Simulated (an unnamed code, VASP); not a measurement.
# Cross-check of WS2 between VASP and the unnamed code

Aim: how closely do two programs agree when they are given the same cell, functional and k mesh? The cell is taken from a series of runs on this material, whose earlier steps may have relaxed, scaled, displaced or heated it; both programs get it as it stands.

Calculated with the unnamed code; plane waves, with VASP 6.6.1 beside it; PBEsol.

### Step 1. Set-up

The cell holds 3 atoms: 1 W and 2 S. Cell: a = 3.146 Å, b = 3.146 Å, c = 30.000 Å, α = 90.0°, β = 90.0°, γ = 120.0°. Vacuum lies along c.

### Step 2. The unnamed code: zone-centre phonons, PBEsol, pair 1

The unnamed code runs on its PAW soft_1 files.

Second derivatives magnify differences that forces hide, and they need a tight electronic threshold.

input.yaml reads:

```yaml
crystal:
  lattice:
    - [3.1458467052, 0.0, 0.0]
    - [-1.5729233526, 2.7243831631, 0.0]
    - [0.0, 0.0, 30.0]
  atoms:
    - { symbol: W, position: [0.3333333333, 0.6666666667, 0.3333333333] }
    - { symbol: S, position: [0.6666666667, 0.3333333333, 0.3855621539] }
    - { symbol: S, position: [0.6666666667, 0.3333333333, 0.2811045128] }
  periodic: [true, true, false]
kpoints:
  mp_grid: { grid: [12, 12, 1] }
hamiltonian:
  xc: pbesol
  pseudopotentials: { kind: paw, paw: { folder: soft_1 }, xc_functional: pbe }
scf:
  occupations: { method: fixed }
output:
  eigenvalues: true
phonons:
  method: dfpt
```

Started as:

```bash
dft run input.yaml --threads 4 --pin off --max-ram 16384MiB --backend cpu --events-out ev --progress --plain --runs-dir out
```

Numbers of over 12 decimals in the logs are rounded to 6 here.

The log of the run:

```text
Engine: dft, aarch64-unknown-linux-gnu
Pseudopotentials: kind: paw
Pseudopotential: W, paw, valence charge 14, recommended cutoff 420 eV (normal), soft_1/W.paw
Pseudopotential: S, paw, valence charge 6, recommended cutoff 420 eV (normal), soft_1/S.paw
Functional definition: PBEsol
  exchange = pbesol_x
  correlation = pbesol_c
Crystal: 3 atoms, lattice volume = 257.115 Å³
Basis set: ecut = 420 eV, 4961 PW (Γ), exchange–correlation on 48×48×432 points (8 copies of the dense FFT grid, shifted against one another)
Bands: 17, of which v1, the nominal top of the filled ones, is band 13 counted from 1 (12 counted from 0)
Symmetry: 12 space group operations
k-points: 43 of 144 (irreducible under 2 space group operations, time reversal used)
Non-local potential: W, projectors of the file, l = 0: 3, l = 1: 2, l = 2: 2, l = 3: 1
Non-local potential: S, projectors of the file, l = 0: 2, l = 1: 2, l = 2: 1
PAW form: soft (Blöchl's): semilocal exchange-correlation on the pseudo side does not see the compensation charge
PAW frozen core: W, regenerated for the run's functional, and the local potential with it (the file was generated under x = pbe(κ = 0.804, μ = 0.219515), c = pbe(β = 0.066725))
PAW frozen core: S, regenerated for the run's functional, and the local potential with it (the file was generated under x = pbe(κ = 0.804, μ = 0.219515), c = pbe(β = 0.066725))
PAW one-centre angular grid: W, 590 points (default); XC on 64 Gauss nodes
PAW one-centre angular grid: S, 110 points (default); XC on 64 Gauss nodes
Initial density: superposition of atomic densities (neutral atoms: chi_scale 0, normalization atom)
Initial wavefunctions: pseudopotential atomic-orbital guess
Functional: x = pbesol(κ = 0.804, μ = 0.123457), c = pbesol(β = 0.046)
SCF iter   1: F=—  HF=-12030.505340 eV  |F-HF|=—  |Δ(HF+E_count)|=         —  Δρ=2.05e-2  dr2=1.27e0  ethr=3.10e-3  ⟨swp⟩=7.6  Hψ=5333  notcnv=0  defer=68
preconditioner: auto → none  [insulator: Δε(μ)=1.871 eV  Ē_g=9.132 eV  n_scr=16 (ndim 8)  ℏωp=9.8 eV  f_vac=0.759  ε∞_Penn≈2.2]
SCF iter   2: F=—  HF=-12030.094685 eV  |F-HF|=—  |Δ(HF+E_count)|=   4.11e-1  Δρ=7.95e-3  dr2=8.95e-2  ethr=3.10e-3  ⟨swp⟩=4.2  Hψ=2247  notcnv=0  defer=73
SCF iter   3: F=—  HF=-12030.074136 eV  |F-HF|=—  |Δ(HF+E_count)|=   2.05e-2  Δρ=3.54e-3  dr2=2.12e-2  ethr=3.44e-4  ⟨swp⟩=3.3  Hψ=1578  notcnv=0  defer=84
SCF iter   4: F=—  HF=-12030.085696 eV  |F-HF|=—  |Δ(HF+E_count)|=   1.16e-2  Δρ=3.19e-3  dr2=9.82e-2  ethr=8.17e-5  ⟨swp⟩=5.3  Hψ=2083  notcnv=0  defer=86  recentre
SCF iter   5: F=—  HF=-12030.069984 eV  |F-HF|=—  |Δ(HF+E_count)|=   1.57e-2  Δρ=3.48e-4  dr2=1.74e-4  ethr=8.17e-5  ⟨swp⟩=5.1  Hψ=1953  notcnv=0  defer=86
SCF iter   6: F=—  HF=-12030.069997 eV  |F-HF|=—  |Δ(HF+E_count)|=   1.30e-5  Δρ=1.14e-4  dr2=1.38e-5  ethr=6.70e-7  ⟨swp⟩=4.0  Hψ=2125  notcnv=0  defer=86
SCF iter   7: F=—  HF=-12030.069993 eV  |F-HF|=—  |Δ(HF+E_count)|=   4.38e-6  Δρ=1.92e-5  dr2=5.75e-7  ethr=5.30e-8  ⟨swp⟩=3.1  Hψ=1690  notcnv=0  defer=86
SCF iter   8: F=—  HF=-12030.069990 eV  |F-HF|=—  |Δ(HF+E_count)|=   2.86e-6  Δρ=5.00e-6  dr2=3.09e-8  ethr=2.21e-9  ⟨swp⟩=3.6  Hψ=1655  notcnv=0  defer=85
SCF iter   9: F=—  HF=-12030.069990 eV  |F-HF|=—  |Δ(HF+E_count)|=   8.68e-9  Δρ=4.22e-7  dr2=5.14e-10  ethr=1.19e-10  ⟨swp⟩=3.9  Hψ=1799  notcnv=0  defer=85
SCF iter  10: F=-12030.069990 eV  HF=-12030.069990 eV  |F-HF|=7.28e-12  |Δ(HF+E_count)|=  1.89e-10  Δρ=5.64e-8  dr2=6.44e-12  ethr=1.00e-12  ⟨swp⟩=23.2  Hψ=9699  notcnv=0
SCF 1 converged in 10 iterations: F = -12030.069990 eV  dr2 = 6.44e-12
  greatest PAW one-centre occupation: 0.999 electrons in one spin orbital (limit 2), on the W atom at site 0 (counted from 0), in its partial waves of l = 0
DFPT response loops at Γ: preconditioner auto → none (the input reference at scf.mixing.eps_inf says where Resta's filter doesn't serve); β = 0.50; Broyden in place of MSR1
SCF converged after 10 iterations
Free energy (F): -12030.069990 eV
Harris-Foulkes:  -12030.069990 eV  (|F-HF|=7.28e-12)
Internal energy: -12030.069990 eV  (E = F + TS)
E sigma→0 (E₀):  -12030.069990 eV
Fermi energy:    -5.738570 eV
--- Per-component energies (eV) ---
  E_band       = -623.224459
  E_kinetic    = 634.946730
  E_local      = -44842.647761  (includes V_loc(G=0)·N_el)
  E_nonlocal   = 46.826005
  E_hartree    = 22059.270922
  E_xc         = -442.734226
  E_vxc        = -397.337841  (∫ρ·V_xc dr)
  E_paw        = -9635.712499  (= ΣΔE_a)
  E_vpaw       = -183.553422  (= ΣTr[D̂ρ^β])
  E_aug_tail   = 0.000155  (compensation charges beyond the density's cutoff)
  E_ewald      = 20149.634929
  E_core_change = 0.345757  (= ΣΔE_core)
  E_smearing   = -0.000000  (= −TS)
  E_closure    = 0.000000  (closes the sum)
  Σ components = -12030.069990   (vs F -12030.069990, Δ=0.00e0)
--- Band table (eV; the first three rows and the last of 43) ---
  k-point 0: bands = [... 9 lower, -7.9207, -7.3086, -7.3086, -5.8639, -2.7482, -2.7482, -2.5709, -2.5709]
  k-point 1: bands = [... 9 lower, -8.3144, -7.4980, -7.1240, -5.9129, -2.8838, -2.8591, -2.6816, -2.5243]
  k-point 2: bands = [... 9 lower, -8.1450, -7.9376, -7.1265, -6.1594, -3.3429, -2.9193, -2.8542, -2.0140]
  k-point 42: bands = [... 9 lower, -9.3551, -9.1162, -7.6562, -6.3483, -3.2456, -2.3021, -2.2781, -0.4687]
--- Phonons (Γ-DFPT): 4 representative perturbations + reference, on 43 of 144 k-points (Σ response iterations 17) ---
  k mesh reduced under 2 symmetry operations, with k and −k counted as one. Each operation leaves every solved perturbation unchanged. A smaller set is not used because it would not reduce the number of displacements times k-points to solve
  ASR residual: 7.087e-5 → 0.000e0 eV/Å²; symmetrization residual: 1.246e-5 eV/Å²
  ASR residual per site (eV/Å²): 7.09e-5 4.12e-5 4.12e-5
  Γ frequencies (cm⁻¹): 0.00 0.00 0.00 295.32 295.32 355.58 355.58 416.22 437.89
  non-analytic LO–TO correction: not included (Born effective charges unavailable; polar crystals: no LO–TO splitting at Γ)
```

The job ended after 28 s (4 threads of Arm Neoverse V2, shared host; peak memory 1 GiB).

The column dr2 measures how far the density is from self-consistency, as an energy; F and HF (Harris–Foulkes) agree once it is small.

### Step 3. VASP: zone-centre phonons, PBEsol, pair 1

The same cell, functional and mesh now go to VASP, with its own data sets.

Lines of VASP's logs that name or quote its potential files are left out.

INCAR reads:

```
SYSTEM = WS2
PREC = Accurate
ENCUT = 600
EDIFF = 1E-08
NELM = 120
ISMEAR = 0
SIGMA = 0.01
LREAL = .FALSE.
ALGO = Normal
GGA = PS
NBANDS = 15
LASPH = .TRUE.
LORBIT = 11
LWAVE = .FALSE.
LCHARG = .FALSE.
ISIF = 2
IBRION = 8
GGA_COMPAT = .FALSE.
EFERMI = MIDGAP
NELMDL = -8
KPAR = 2
```

POSCAR reads:

```
WS2
1.0
    3.1458467052      0.0000000000      0.0000000000
   -1.5729233526      2.7243831631      0.0000000000
    0.0000000000      0.0000000000     30.0000000000
W S
1 2
Direct
    0.3333333333      0.6666666667      0.3333333333
    0.6666666666      0.3333333334      0.3855621538
    0.6666666666      0.3333333334      0.2811045127
```

KPOINTS reads:

```
Automatic mesh
0
Gamma
12 12 1
0 0 0
```

The projector-augmented-wave data sets are W and S (PBE family, release 64).

Started as:

```bash
mpirun -np 2 vasp_std
```

The log of the run:

```text
[banner, memory and clock lines left out]
running    2 mpi-ranks, on    1 nodes
 distrk:  each k-point on    1 cores,    2 groups
 distr:  one band on    1 cores,    1 groups

 POSCAR found type information on POSCAR W S
 POSCAR found :  2 types and       3 ions
|                                                                             |
|               ----> ADVICE to this user running VASP <----                  |
|                                                                             |
|     You enforced a specific xc type in the INCAR file but a different       |
|     [... a line on the potential file left out ...]
|     I HOPE YOU KNOW WHAT YOU ARE DOING!                                     |
|                                                                             |

 LDA part: xc-table for (Slater+PW92), standard interpolation
 POSCAR, INCAR and KPOINTS ok, starting setup
 FFT: planning ... GRIDC
 FFT: planning ... GRID_SOFT
 FFT: planning ... GRID
 WAVECAR not read
 entering main loop
       N       E                     dE             d eps       ncg     rms          rms(c)
DAV:   1     0.147695245047E+03    0.14770E+03   -0.63012E+03   570   0.965E+02
DAV:   2    -0.718290057775E+01   -0.15488E+03   -0.14456E+03   982   0.167E+02
DAV:   3    -0.262410136904E+02   -0.19058E+02   -0.18901E+02   801   0.745E+01
DAV:   4    -0.266474344705E+02   -0.40642E+00   -0.40447E+00   754   0.136E+01
DAV:   5    -0.266577483692E+02   -0.10314E-01   -0.10310E-01   803   0.210E+00
DAV:   6    -0.266581687336E+02   -0.42036E-03   -0.42034E-03   784   0.429E-01
DAV:   7    -0.266581831597E+02   -0.14426E-04   -0.14426E-04   833   0.728E-02
DAV:   8    -0.266581839086E+02   -0.74891E-06   -0.74885E-06   805   0.157E-02    0.291E+01
DAV:   9    -0.255330429965E+02    0.11251E+01   -0.29190E+00   855   0.124E+01    0.127E+01
DAV:  10    -0.253830163501E+02    0.15003E+00   -0.10356E+00   738   0.800E+00    0.588E+00
DAV:  11    -0.253128031487E+02    0.70213E-01   -0.15269E-01   710   0.343E+00    0.968E-01
DAV:  12    -0.253114248799E+02    0.13783E-02   -0.28395E-02   808   0.116E+00    0.511E-01
DAV:  13    -0.253094622185E+02    0.19627E-02   -0.79495E-03   773   0.642E-01    0.174E-01
DAV:  14    -0.253094212112E+02    0.41007E-04   -0.62147E-04   759   0.203E-01    0.500E-02
[...]
DAV:  23    -0.253097645548E+02   -0.88545E-05   -0.27887E-07   724   0.157E-03    0.631E-04
DAV:  24    -0.253097677772E+02   -0.32224E-05   -0.84212E-08   743   0.888E-04    0.198E-04
DAV:  25    -0.253097699360E+02   -0.21588E-05   -0.51638E-08   661   0.561E-04    0.780E-05
DAV:  26    -0.253097703944E+02   -0.45846E-06   -0.23455E-09   664   0.203E-04    0.109E-04
DAV:  27    -0.253097706752E+02   -0.28080E-06   -0.20551E-09   534   0.131E-04    0.332E-05
DAV:  28    -0.253097707163E+02   -0.41022E-07    0.59333E-10   628   0.645E-05    0.394E-05
DAV:  29    -0.253097707442E+02   -0.27888E-07    0.61197E-10   467   0.479E-05    0.191E-05
DAV:  30    -0.253097707471E+02   -0.29563E-08    0.79494E-10   614   0.223E-05
   1 F= -.25309771E+02 E0= -.25309771E+02  d E =0.000000E+00
 Linear response reoptimize wavefunctions to high precision
DAV:   1    -0.253097707486E+02   -0.14775E-08    0.81076E-10   495   0.103E-05
DAV:   2    -0.253097707486E+02   -0.40927E-10    0.80831E-10   614   0.435E-06
 Linear response DOF=           4
 Linear response progress:
  Degree of freedom:   1/  4
       N       E                     dE             d eps       ncg     rms          rms(c)
RMM:   1    -0.113756191688E+00   -0.11376E+00   -0.10498E-01  4237   0.180E+00
RMM:   2    -0.108765604481E+00    0.49906E-02   -0.34628E-03  3517   0.372E-01    0.191E-01
RMM:   3    -0.108151197865E+00    0.61441E-03   -0.35582E-04  3493   0.104E-01    0.113E-01
RMM:   4    -0.107943299644E+00    0.20790E-03   -0.41956E-04  3458   0.122E-01    0.152E-02
RMM:   5    -0.107980455353E+00   -0.37156E-04   -0.74438E-06  3896   0.174E-02    0.359E-03
RMM:   6    -0.107987864571E+00   -0.74092E-05   -0.32429E-07  3854   0.318E-03    0.609E-04
RMM:   7    -0.107985869665E+00    0.19949E-05    0.17420E-07  4057   0.835E-04    0.198E-04
RMM:   8    -0.107984753970E+00    0.11157E-05    0.27066E-07  4031   0.324E-04    0.548E-05
RMM:   9    -0.107984680382E+00    0.73588E-07   -0.13235E-07  4175   0.154E-04    0.284E-05
RMM:  10    -0.107984714667E+00   -0.34285E-07   -0.49501E-08  4079   0.126E-04    0.395E-06
RMM:  11    -0.107984731764E+00   -0.17098E-07   -0.68853E-08  4364   0.101E-04    0.222E-06
RMM:  12    -0.107984736022E+00   -0.42581E-08   -0.68219E-08  4051   0.968E-05    0.727E-07
 first order change of Fermi-energy  -0.15769E-03
 force on displaced ion       1 direction 1 : -22.383  -0.001   0.000
 Linear response progress:
  Degree of freedom:   2/  4
       N       E                     dE             d eps       ncg     rms          rms(c)
RMM:   1    -0.172564870021E+00   -0.17256E+00   -0.17347E-01  1281   0.203E+00
RMM:   2    -0.153028802682E+00    0.19536E-01   -0.66403E-03   921   0.565E-01    0.203E-01
RMM:   3    -0.152255125494E+00    0.77368E-03   -0.59690E-04   958   0.146E-01    0.120E-01
RMM:   4    -0.152106204666E+00    0.14892E-03   -0.44247E-04   927   0.119E-01    0.414E-02
RMM:   5    -0.152199260466E+00   -0.93056E-04   -0.31034E-05   986   0.330E-02    0.180E-02
RMM:   6    -0.152254227768E+00   -0.54967E-04   -0.98763E-06   952   0.167E-02    0.534E-03
RMM:   7    -0.152238187932E+00    0.16040E-04   -0.17685E-07   989   0.361E-03    0.174E-03
RMM:   8    -0.152239586193E+00   -0.13983E-05    0.10957E-08   970   0.111E-03    0.280E-04
RMM:   9    -0.152239076017E+00    0.51018E-06    0.11405E-08  1024   0.400E-04    0.113E-04
RMM:  10    -0.152238922396E+00    0.15362E-06    0.14369E-08  1005   0.292E-04    0.739E-05
RMM:  11    -0.152238818263E+00    0.10413E-06    0.12826E-07  1036   0.313E-04    0.451E-05
RMM:  12    -0.152238902750E+00   -0.84487E-07    0.58319E-08  1076   0.223E-04    0.338E-05
RMM:  13    -0.152238949214E+00   -0.46464E-07    0.20565E-07  1054   0.191E-04    0.199E-05
RMM:  14    -0.152238951092E+00   -0.18780E-08    0.23153E-07  1112   0.154E-04    0.115E-05
RMM:  15    -0.152238932196E+00    0.18896E-07    0.19586E-07  1142   0.153E-04    0.125E-05
RMM:  16    -0.152238937873E+00   -0.56773E-08    0.15211E-07  1127   0.128E-04    0.300E-06
RMM:  17    -0.152238932304E+00    0.55687E-08    0.11836E-07  1118   0.119E-04    0.219E-06
RMM:  18    -0.152238938243E+00   -0.59389E-08    0.11737E-07  1033   0.113E-04    0.108E-06
RMM:  19    -0.152238937207E+00    0.10365E-08    0.11443E-07   977   0.109E-04    0.773E-07
RMM:  20    -0.152238937327E+00   -0.11982E-09    0.11646E-07   846   0.108E-04    0.207E-07
RMM:  21    -0.152238937173E+00    0.15339E-09    0.11041E-07   818   0.107E-04    0.120E-07
RMM:  22    -0.152238936886E+00    0.28745E-09    0.12292E-07   760   0.107E-04    0.825E-08
 first order change of Fermi-energy   0.32880E-04
 force on displaced ion       1 direction 3 :  -0.000  -0.000 -33.865
 Linear response progress:
  Degree of freedom:   3/  4
       N       E                     dE             d eps       ncg     rms          rms(c)
RMM:   1    -0.930429704593E-01   -0.93043E-01    0.52531E-03  5316   0.208E+00
RMM:   2    -0.917602951008E-01    0.12827E-02   -0.22828E-03  3594   0.382E-01    0.129E-01
RMM:   3    -0.919554627189E-01   -0.19517E-03   -0.11585E-04  3695   0.687E-02    0.750E-02
RMM:   4    -0.922325298089E-01   -0.27707E-03   -0.74011E-05  3807   0.458E-02    0.136E-02
RMM:   5    -0.921747531748E-01    0.57777E-04   -0.39860E-06  3990   0.110E-02    0.507E-03
RMM:   6    -0.921526794365E-01    0.22074E-04   -0.85142E-07  4052   0.337E-03    0.235E-03
RMM:   7    -0.921621218944E-01   -0.94425E-05   -0.37994E-07  3945   0.144E-03    0.563E-04
RMM:   8    -0.921610835230E-01    0.10384E-05    0.13815E-06  4148   0.465E-04    0.143E-04
RMM:   9    -0.921606100685E-01    0.47345E-06   -0.82827E-08  4194   0.259E-04    0.850E-05
RMM:  10    -0.921605487736E-01    0.61295E-07   -0.42173E-07  4303   0.205E-04    0.558E-06
RMM:  11    -0.921605683159E-01   -0.19542E-07   -0.85113E-07  4489   0.186E-04    0.267E-06
RMM:  12    -0.921605652098E-01    0.31062E-08   -0.92430E-07  4238   0.183E-04    0.787E-07
RMM:  13    -0.921605549797E-01    0.10230E-07   -0.98722E-07  4014   0.180E-04    0.534E-07
RMM:  14    -0.921605542810E-01    0.69873E-09   -0.10336E-06  3393   0.180E-04    0.138E-07
RMM:  15    -0.921605537026E-01    0.57836E-09   -0.10379E-06  3244   0.180E-04    0.588E-08
 first order change of Fermi-energy   0.97460E-04
 force on displaced ion       2 direction 1 : -10.809   0.000   0.000
 Linear response progress:
  Degree of freedom:   4/  4
       N       E                     dE             d eps       ncg     rms          rms(c)
RMM:   1    -0.162236766434E+00   -0.16224E+00    0.17969E-02  1330   0.217E+00
RMM:   2    -0.158698620591E+00    0.35381E-02   -0.32792E-03   931   0.432E-01    0.365E-01
RMM:   3    -0.158597694894E+00    0.10093E-03   -0.42372E-04   969   0.128E-01    0.265E-01
RMM:   4    -0.158754494257E+00   -0.15680E-03   -0.28517E-04   963   0.812E-02    0.471E-02
RMM:   5    -0.158729956791E+00    0.24537E-04   -0.99952E-05   950   0.505E-02    0.178E-02
RMM:   6    -0.158726297024E+00    0.36598E-05   -0.40271E-06   975   0.126E-02    0.463E-03
RMM:   7    -0.158726014367E+00    0.28266E-06   -0.27475E-07  1017   0.303E-03    0.258E-03
RMM:   8    -0.158729322903E+00   -0.33085E-05   -0.16824E-09  1026   0.841E-04    0.153E-03
RMM:   9    -0.158736483716E+00   -0.71608E-05   -0.12514E-08   970   0.102E-03    0.368E-04
RMM:  10    -0.158738005610E+00   -0.15219E-05    0.32702E-08  1024   0.414E-04    0.402E-04
RMM:  11    -0.158741432374E+00   -0.34268E-05   -0.32778E-07  1084   0.718E-04    0.107E-04
RMM:  12    -0.158743244680E+00   -0.18123E-05   -0.84044E-07  1094   0.404E-04    0.108E-04
RMM:  13    -0.158744444968E+00   -0.12003E-05    0.16911E-08  1111   0.381E-04    0.523E-05
RMM:  14    -0.158744397618E+00    0.47350E-07    0.60329E-08  1131   0.240E-04    0.488E-05
RMM:  15    -0.158744612218E+00   -0.21460E-06   -0.10712E-07  1147   0.273E-04    0.147E-05
RMM:  16    -0.158744636266E+00   -0.24048E-07    0.29229E-07  1141   0.193E-04    0.164E-05
RMM:  17    -0.158744630379E+00    0.58869E-08    0.32259E-07  1152   0.181E-04    0.621E-06
RMM:  18    -0.158744644862E+00   -0.14483E-07    0.19891E-07  1132   0.165E-04    0.255E-06
RMM:  19    -0.158744665851E+00   -0.20989E-07    0.25292E-07  1121   0.157E-04    0.144E-06
RMM:  20    -0.158744666093E+00   -0.24146E-09    0.27575E-07  1039   0.154E-04    0.754E-07
RMM:  21    -0.158744666970E+00   -0.87790E-09    0.27836E-07   995   0.152E-04    0.553E-07
RMM:  22    -0.158744666132E+00    0.83894E-09    0.26088E-07   963   0.151E-04    0.228E-07
RMM:  23    -0.158744665822E+00    0.30927E-09    0.26086E-07   907   0.151E-04    0.152E-07
RMM:  24    -0.158744666686E+00   -0.86347E-09    0.25873E-07   852   0.151E-04    0.749E-08
 first order change of Fermi-energy   0.14488E+01
 force on displaced ion       2 direction 3 :  -0.000   0.000 -18.896
 Linear response finished
```

Hardware: 2 MPI ranks of AMD EPYC 9R45 (Zen 5), shared host.

[end of part 1 of 3]

[Lines on the potential files, build, host, timing and source positions are cut from VASP's logs without a mark.]

[Logs are printed without paths, hosts, clocks, repeated set-up lines and the standing remarks that a program may print on its own settings, such as how far it seeks lower states.]

[Hosts, paths, dates, database ids (printed as entryN), source tags and the programs' standing remarks are cut or masked in the printed files.]

[VASP runs that did not converge can be left out without a line of their own.]
